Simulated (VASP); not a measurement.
VASP runs on NiAl (CsCl type) share one base input (PBE GGA, plane waves, VASP's PBE PAW potentials (set 64)) and change the settings named in each case.

INCAR:
```
! general
SYSTEM  = NiAl
PREC    = Accurate
ENCUT   = 400
LREAL   = .False.   ! projection in real space or not
LASPH   = .True.   ! aspherical one-centre terms

! electronic loop
EDIFF   = 1E-6
NELM    = 100
ALGO    = Normal   ! blocked Davidson
LMAXMIX = 4

! smearing
ISMEAR  = 1   ! Methfessel-Paxton
SIGMA   = 0.1   ! width (eV)

! functional
GGA     = PE

! ions
ISIF    = 2

! output
LWAVE   = .False.
LCHARG  = .False.
```

### POSCAR
```
NiAl
1
    2.8630900000     0.0000000000     0.0000000000
    0.0000000000     2.9671610000     0.0000000000
    0.0000000000     0.0000000000     2.9642270000
Al Ni
1 1
Direct
  0.5000000000   0.5000000000   0.5000000000
  0.0091040000   0.0000000000   0.0000000000
```

**KPOINTS**
```
Regular mesh
0
Gamma
 11 11 11
0 0 0
```

POTCAR, in this order: Al Ni (PBE.64 set). Program: vasp_std.

```json
[
 {"change": "base run", "E(σ→0) (eV/atom)": "-5.2570", "pressure (GPa)": "-5.70", "largest force (eV/Å)": "0.125", "−TS (eV)": "-0.0004"},
 {"change": "LDAU = .TRUE., LDAUJ = 0 0, LDAUL = -1 2, LDAUTYPE = 2, LDAUU = 0 1.0", "E(σ→0) (eV/atom)": "-4.9389", "pressure (GPa)": "-6.75", "largest force (eV/Å)": "0.121", "−TS (eV)": "-0.0004"},
 {"change": "LDAU = .TRUE., LDAUJ = 0 0, LDAUL = -1 2, LDAUTYPE = 2, LDAUU = 0 2.0", "E(σ→0) (eV/atom)": "-4.6298", "pressure (GPa)": "-7.88", "largest force (eV/Å)": "0.117", "−TS (eV)": "-0.0004"},
 {"change": "LDAU = .TRUE., LDAUJ = 0 0, LDAUL = -1 2, LDAUTYPE = 2, LDAUU = 0 3.0", "E(σ→0) (eV/atom)": "-4.3303", "pressure (GPa)": "-8.75", "largest force (eV/Å)": "0.112", "−TS (eV)": "-0.0004"},
 {"change": "LDAU = .TRUE., LDAUJ = 0 0, LDAUL = -1 2, LDAUTYPE = 2, LDAUU = 0 4.0", "E(σ→0) (eV/atom)": "-4.0410", "pressure (GPa)": "-9.85", "largest force (eV/Å)": "0.108", "−TS (eV)": "-0.0002"},
 {"change": "LDAU = .TRUE., LDAUJ = 0 0, LDAUL = -1 2, LDAUTYPE = 2, LDAUU = 0 5.0", "E(σ→0) (eV/atom)": "-3.7625", "pressure (GPa)": "-11.06", "largest force (eV/Å)": "0.103", "−TS (eV)": "0.0000"},
 {"change": "LDAU = .TRUE., LDAUJ = 0 0, LDAUL = -1 2, LDAUTYPE = 2, LDAUU = 0 6.0", "E(σ→0) (eV/atom)": "-3.4957", "pressure (GPa)": "[?]", "largest force (eV/Å)": "[?]", "−TS (eV)": "[?]"},
 {"change": "LDAU = .TRUE., LDAUJ = 0 0, LDAUL = -1 2, LDAUTYPE = 2, LDAUU = 0 8.0", "E(σ→0) (eV/atom)": "-3.0000", "pressure (GPa)": "-15.12", "largest force (eV/Å)": "0.088", "−TS (eV)": "0.0005"},
 {"change": "LDAU = .TRUE., LDAUJ = 0 0, LDAUL = -1 2, LDAUTYPE = 2, LDAUU = 0 5.0, LMAXMIX = 2", "E(σ→0) (eV/atom)": "-3.7625", "pressure (GPa)": "-11.05", "largest force (eV/Å)": "0.103", "−TS (eV)": "0.0000"}
]
```

Complete the blanks.

- LDAU = .TRUE., LDAUJ = 0 0, LDAUL = -1 2, LDAUTYPE = 2, LDAUU = 0 6.0, pressure (GPa): -12.37
- LDAU = .TRUE., LDAUJ = 0 0, LDAUL = -1 2, LDAUTYPE = 2, LDAUU = 0 6.0, largest force (eV/Å): 0.098
- LDAU = .TRUE., LDAUJ = 0 0, LDAUL = -1 2, LDAUTYPE = 2, LDAUU = 0 6.0, −TS (eV): 0.0003

Energies of different potentials or functionals have different zeros.

Left out are runs that ran out of time, are held back, or changed the cell or the kind of run, fixed moments of cells without a moment, rows past the twelfth, gaps on odd meshes, pressures of charged cells and columns that move by less than the noise.

The compound is NiAl in the CsCl type structure. The cell was not relaxed at this level, it is distorted from the ideal structure. The run is not spin-polarised, so no magnetic state was tried. The electron count is odd and the run is not spin-polarised, which forces a metal.
